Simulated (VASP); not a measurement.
Energy against volume of HgS (zinc blende). Computed with HSE06 screened hybrid, VASP's PBE PAW potentials (set 64) (plane waves; VASP 6.6.1). Settings: 520 eV cut-off, 6×6×6 Γ-centred mesh, Gaussian smearing of 0.050 eV, potentials Hg S.

```json
[
 {"V (Å³/atom)": "25.387", "E (eV/atom)": "-2.94935"},
 {"V (Å³/atom)": "26.197", "E (eV/atom)": "-2.95305"},
 {"V (Å³/atom)": "27.007", "E (eV/atom)": "-2.94765"},
 {"V (Å³/atom)": "27.818", "E (eV/atom)": "-2.93463"}
]
```

Fit these four points and predict the energy of the run at 24.577 Å³/atom.

A cubic in V^(−2/3), the third-order Birch-Murnaghan form, passes through the four points with V0 = 26.10 Å³/atom and B0 = 59 GPa, and gives -2.9347 eV/atom there. The run gave -2.9347 eV/atom, +0.0 meV/atom from the fit; all five points give B0 = 59 GPa.

The compound is HgS in the zinc blende structure, metacinnabar; cinnabar is the stable form. It was relaxed first. The cell's shape comes from a PBE relaxation.
